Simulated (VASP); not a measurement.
All values below come from LDA (Ceperley-Alder, Perdew-Zunger), VASP's LDA PAW potentials (set 64) (plane waves; VASP 6.6.1).

VASP input:

**KPOINTS**
```
Automatic mesh
0
Gamma
9 9 3
0 0 0
```

**POSCAR**
```
La
1
    1.7847599269    -3.0912950642     0.0000000000
    1.7847599269     3.0912950642     0.0000000000
    0.0000000000    -0.0000000000    11.7413442978
La
4
Direct
  0.0000000000   0.0000000000   0.5000000000
  0.0000000000   0.0000000000   0.0000000000
  0.3333330000   0.6666670000   0.2500000000
  0.6666670000   0.3333330000   0.7500000000
```

**INCAR**
```
SYSTEM=La
PREC=Accurate; ENCUT=400; LREAL=.False.
LASPH=.True.
EDIFF=1E-6; NELM=100; ALGO=Normal
LMAXMIX=6
ISMEAR=1; SIGMA=0.1
IBRION=2; NSW=60; ISIF=3
EDIFFG=-0.02
LWAVE=.False.; LCHARG=.False.
```

POTCAR, in this order: La (LDA.64 set). Program: vasp_std.

What VASP printed:

OUTCAR:
```
 ion  position               nearest neighbor table
   1  0.000  0.000  0.500-   3 3.59   4 3.59   4 3.59   3 3.59   4 3.59   3 3.59
   2  0.000  0.000  0.000-   3 3.59   4 3.59   4 3.59   3 3.59   4 3.59   3 3.59
   3  0.333  0.667  0.250-   1 3.59   2 3.59   1 3.59   2 3.59   1 3.59   2 3.59
   4  0.667  0.333  0.750-   1 3.59   2 3.59   1 3.59   2 3.59   1 3.59   2 3.59
  LATTYP: Found a hexagonal cell.
 ALAT       =     3.5695200196
 C/A-ratio  =     3.2893342055
 Subroutine PRICEL returns:
 Original cell was already a primitive cell.
 Subroutine GETGRP returns: Found 24 space group operations
The static configuration has the point symmetry D_3d.
 The point group associated with its full space group is D_6h.
The dynamic configuration has the point symmetry D_3d.
 Subroutine INISYM returns: Found 24 space group operations
 Subroutine IBZKPT returns following result:
 Found     24 irreducible k-points:

 Following reciprocal coordinates:
            Coordinates               Weight
  0.000000  0.000000  0.000000      1.000000
  0.111111  0.000000  0.000000      6.000000
  0.222222 -0.000000  0.000000      6.000000
  0.333333  0.000000  0.000000      6.000000
  0.444444 -0.000000  0.000000      6.000000
  0.111111  0.111111  0.000000      6.000000
  0.222222  0.111111  0.000000     12.000000
  0.333333  0.111111  0.000000     12.000000
  0.444444  0.111111  0.000000      6.000000
  0.222222  0.222222  0.000000      6.000000
  0.333333  0.222222  0.000000     12.000000
  0.333333  0.333333  0.000000      2.000000
  0.000000  0.000000  0.333333      2.000000
  0.111111  0.000000  0.333333     12.000000
  0.222222 -0.000000  0.333333     12.000000
  0.333333  0.000000  0.333333     12.000000
  0.444444 -0.000000  0.333333     12.000000
  0.111111  0.111111  0.333333     12.000000
  0.222222  0.111111  0.333333     24.000000
  0.333333  0.111111  0.333333     24.000000
...
```

OSZICAR:
```
       N       E                     dE             d eps       ncg     rms          rms(c)
DAV:   1     0.519982083539E+03    0.51998E+03   -0.12538E+04  1264   0.189E+03
DAV:   2     0.883533864725E+02   -0.43163E+03   -0.42673E+03  1880   0.454E+02
DAV:   3    -0.742081164898E+01   -0.95774E+02   -0.95034E+02  2242   0.258E+02
DAV:   4    -0.201538818852E+02   -0.12733E+02   -0.12505E+02  2320   0.902E+01
DAV:   5    -0.221712198438E+02   -0.20173E+01   -0.19486E+01  2472   0.310E+01    0.579E+00
DAV:   6    -0.223321193705E+02   -0.16090E+00   -0.28212E+00  2360   0.114E+01    0.289E+00
DAV:   7    -0.223160320014E+02    0.16087E-01   -0.43932E-01  2488   0.411E+00    0.665E-01
DAV:   8    -0.223193003447E+02   -0.32683E-02   -0.67608E-02  2368   0.158E+00    0.261E-01
DAV:   9    -0.223203772860E+02   -0.10769E-02   -0.13953E-02  2368   0.703E-01    0.186E-01
DAV:  10    -0.223205467376E+02   -0.16945E-03   -0.23483E-03  2280   0.293E-01    0.362E-02
DAV:  11    -0.223205708275E+02   -0.24090E-04   -0.40133E-04  2312   0.916E-02    0.916E-03
DAV:  12    -0.223205789089E+02   -0.80814E-05   -0.90575E-05  1880   0.387E-02    0.301E-03
DAV:  13    -0.223205812463E+02   -0.23374E-05   -0.18777E-05  1384   0.199E-02    0.862E-04
DAV:  14    -0.223205817086E+02   -0.46234E-06   -0.44342E-06  1248   0.132E-02
   1 F= -.22320582E+02 E0= -.22319383E+02  d E =-.223206E+02
       N       E                     dE             d eps       ncg     rms          rms(c)
DAV:   1    -0.223890023200E+02   -0.68421E-01   -0.35030E+00  2088   0.316E+01    0.115E+00
DAV:   2    -0.223420139255E+02    0.46988E-01   -0.17109E-01  2098   0.451E+00    0.550E-01
DAV:   3    -0.223287631547E+02    0.13251E-01   -0.80913E-02  2240   0.267E+00    0.148E-01
DAV:   4    -0.223288082763E+02   -0.45122E-04   -0.61216E-03  2248   0.738E-01    0.727E-02
DAV:   5    -0.223289199322E+02   -0.11166E-03   -0.61880E-04  2472   0.191E-01    0.521E-02
DAV:   6    -0.223289156400E+02    0.42923E-05   -0.20055E-04  2238   0.119E-01    0.204E-02
DAV:   7    -0.223289143550E+02    0.12849E-05   -0.56364E-05  2152   0.696E-02    0.489E-03
DAV:   8    -0.223289140431E+02    0.31199E-06   -0.31863E-06  1296   0.216E-02
   2 F= -.22328914E+02 E0= -.22327819E+02  d E =-.833233E-02
       N       E                     dE             d eps       ncg     rms          rms(c)
DAV:   1    -0.223481964555E+02   -0.19282E-01   -0.10571E+00  2088   0.172E+01    0.634E-01
DAV:   2    -0.223339636864E+02    0.14233E-01   -0.51655E-02  2122   0.250E+00    0.303E-01
DAV:   3    -0.223299589057E+02    0.40048E-02   -0.24230E-02  2256   0.148E+00    0.817E-02
DAV:   4    -0.223299748053E+02   -0.15900E-04   -0.18510E-03  2248   0.403E-01    0.406E-02
DAV:   5    -0.223300093160E+02   -0.34511E-04   -0.19055E-04  2456   0.105E-01    0.296E-02
DAV:   6    -0.223300073127E+02    0.20034E-05   -0.64418E-05  2206   0.719E-02    0.106E-02
DAV:   7    -0.223300067626E+02    0.55007E-06   -0.13100E-05  1480   0.366E-02    0.240E-03
DAV:   8    -0.223300067739E+02   -0.11288E-07   -0.11446E-06   922   0.250E-02
   3 F= -.22330007E+02 E0= -.22329101E+02  d E =-.942507E-02
       N       E                     dE             d eps       ncg     rms          rms(c)
DAV:   1    -0.223301664219E+02   -0.15966E-03   -0.89110E-03  2112   0.157E+00    0.584E-02
DAV:   2    -0.223300456155E+02    0.12081E-03   -0.44356E-04  2214   0.236E-01    0.278E-02
DAV:   3    -0.223300117744E+02    0.33841E-04   -0.20418E-04  2280   0.134E-01    0.752E-03
DAV:   4    -0.223300117432E+02    0.31228E-07   -0.14030E-05  1662   0.367E-02    0.369E-03
DAV:   5    -0.223300119216E+02   -0.17844E-06   -0.86024E-07   834   0.197E-02
   4 F= -.22330012E+02 E0= -.22329085E+02  d E =-.943021E-02
       N       E                     dE             d eps       ncg     rms          rms(c)
DAV:   1    -0.223367681484E+02   -0.67564E-02   -0.24624E-01  2060   0.673E+00    0.386E-01
DAV:   2    -0.223315757318E+02    0.51924E-02   -0.19662E-02  2012   0.159E+00    0.162E-01
DAV:   3    -0.223304649369E+02    0.11108E-02   -0.70028E-03  2160   0.721E-01    0.389E-02
DAV:   4    -0.223304710341E+02   -0.60973E-05   -0.55981E-04  2198   0.225E-01    0.200E-02
DAV:   5    -0.223304783175E+02   -0.72834E-05   -0.61609E-05  2296   0.571E-02    0.158E-02
DAV:   6    -0.223304839739E+02   -0.56564E-05   -0.29011E-05  1908   0.366E-02    0.577E-03
DAV:   7    -0.223304835935E+02    0.38034E-06   -0.49872E-06  1320   0.294E-02
   5 F= -.22330484E+02 E0= -.22329573E+02  d E =-.471672E-03
```

File OUTCAR:
```
------------------------ aborting loop because EDIFF is reached ----------------------------------------
  FORCE on cell =-STRESS in cart. coord.  units (eV):
  Direction    XX          YY          ZZ          XY          YZ          ZX
  --------------------------------------------------------------------------------------
  Total        0.0334665      0.0334665     -0.0176322     -0.0000000      0.0000000      0.0000000
  in kB        0.4183123      0.4183123     -0.2203926     -0.0000000      0.0000000      0.0000000
  external PRESSURE =       0.2054107 kB  Pullay stress =       0.0000000 kB
  volume of cell :      128.18
      direct lattice vectors                 reciprocal lattice vectors
     1.791790111 -3.103471702  0.000000000     0.279050541 -0.161109895 -0.000000000
     1.791790111  3.103471702 -0.000000000     0.279050541  0.161109895 -0.000000000
     0.000000000  0.000000000 11.525385410     0.000000000  0.000000000  0.086764994
 POSITION                                       TOTAL-FORCE (eV/Angst)
 -----------------------------------------------------------------------------------
      0.00000     -0.00000      5.76269         0.000000     -0.000000     -0.000000
      0.00000      0.00000     11.52539         0.000000     -0.000000     -0.000000
      1.79179      1.03449      2.88135         0.000000     -0.000000      0.000000
      1.79179     -1.03449      8.64404        -0.000000      0.000000     -0.000000
 -----------------------------------------------------------------------------------
    total drift:                               -0.000000     -0.000000      0.000000
  FREE ENERGIE OF THE ION-ELECTRON SYSTEM (eV)
  ---------------------------------------------------
  free  energy   TOTEN  =       -22.3304835935 eV

  energy  without entropy=      -22.3277526908  energy(sigma->0) =      -22.32957329

 reached required accuracy - stopping structural energy minimisation
```
(Selected blocks of OUTCAR.)

### CONTCAR
```
La
   1.00000000000000
     1.7917901109414220   -3.1034717024135268    0.0000000000000000
     1.7917901109414220    3.1034717024135268   -0.0000000000000000
     0.0000000000000000    0.0000000000000000   11.5253854101620341
  La
     4
Direct
     0.0000000000000000    0.0000000000000000    0.5000000000000000
     0.0000000000000000    0.0000000000000000    1.0000000000000000
     0.3333330000000032    0.6666669999999968    0.2500000000000000
     0.6666669999999968    0.3333330000000032    0.7500000000000000
```

File OUTCAR:
```
 val. band max:        9.2395131851   @ k =   0.2222   0.2222   0.3333

 cond. band min:       9.2512475925   @ k =   0.2222  -0.0000   0.3333


 Fermi energy:         9.2431638364

 k-point     1 :       0.0000    0.0000    0.0000
  band No.  band energies     occupation
      1     -23.4531      2.00000
      2     -23.2750      2.00000
      3     -23.2712      2.00000
      4     -23.0824      2.00000
      5      -8.2065      2.00000
      6      -7.2095      2.00000
      7      -7.2072      2.00000
      8      -6.3649      2.00000
      9      -6.3649      2.00000
     10      -6.2231      2.00000
     11      -6.2231      2.00000
     12      -6.2223      2.00000
     13      -6.2223      2.00000
     14      -6.0749      2.00000
     15      -6.0749      2.00000
     16      -6.0313      2.00000
     17       6.1413      2.00000
     18       7.2351      2.00000
     19       7.4777      2.00000
     20       7.4948      2.00000
     21       9.8011     -0.00000
     22       9.9745     -0.00000
     23      10.4130     -0.00000
     24      10.4246     -0.00000
     25      10.4520     -0.00000
     26      10.5017     -0.00000

 k-point     2 :       0.1111    0.0000    0.0000
  band No.  band energies     occupation
      1     -23.4190      2.00000
      2     -23.2495      2.00000
      3     -23.2457      2.00000
      4     -23.0667      2.00000
      5      -8.1315      2.00000
      6      -7.2377      2.00000
      7      -7.2366      2.00000
      8      -6.5677      2.00000
      9      -6.4299      2.00000
     10      -6.3776      2.00000
     11      -6.3634      2.00000
     12      -6.2752      2.00000
     13      -6.2683      2.00000
     14      -6.2678      2.00000
     15      -6.0991      2.00000
     16      -6.0647      2.00000
     17       6.5350      2.00000
     18       7.5893      2.00000
     19       7.8448      2.00000
     20       7.8672      2.00000
     21       9.2760      0.47650
     22       9.6085     -0.00000
...
```

The compound is La in the dhcp structure. This run relaxes it. Symmetry was kept, so distortions that lower it aren't found. The start is the result of an earlier pass.
